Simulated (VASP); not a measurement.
The cell holds one TiC (rock salt) (110) slab, with vacuum along c, ions free to move until forces fall under 0.03 eV/Å, no reconstruction beyond this cell, dipole correction on.

Consider the following.

```xyz
12
Lattice="3.0648 0.0000 0.0000 0.0000 4.3342 0.0000 0.0000 0.0000 24.2089" Properties=species:S:1:pos:R:3 pbc="T T T"
Ti     0.0000     0.0000     8.4288
Ti     1.5324     2.1671     9.7592
Ti     0.0000     0.0000    11.3922
Ti     1.5324     2.1671    12.8167
Ti     0.0000     0.0000    14.4498
Ti     1.5324     2.1671    15.7801
C      1.5324     0.0000     9.7523
C      0.0000     2.1671     8.3082
C      1.5324     0.0000    12.8477
C      0.0000     2.1671    11.3613
C      1.5324     0.0000    15.9007
C      0.0000     2.1671    14.4566
```

All values below come from PBE GGA, VASP's PBE PAW potentials (set 64) (plane waves; VASP). Numerical set-up: 450 eV cut-off, 9×7×1 Γ-centred mesh, first-order Methfessel-Paxton smearing of 0.10 eV, potentials Ti_sv C.

Slab and bulk use different k-meshes, so the surface energy is good to a few per cent at best.

Q: Predict its surface energy, work function, band gap (on the k-mesh).

A: 
```json
{
  "surface_energy": "3.59 J/m^2",
  "work_function": "3.74 eV",
  "band gap (on the k-mesh)": "none (metal, semimetal or under 0.01 eV)"
}
```

The cell is a thin slab with vacuum, built from TiC (rock salt): (110) face.
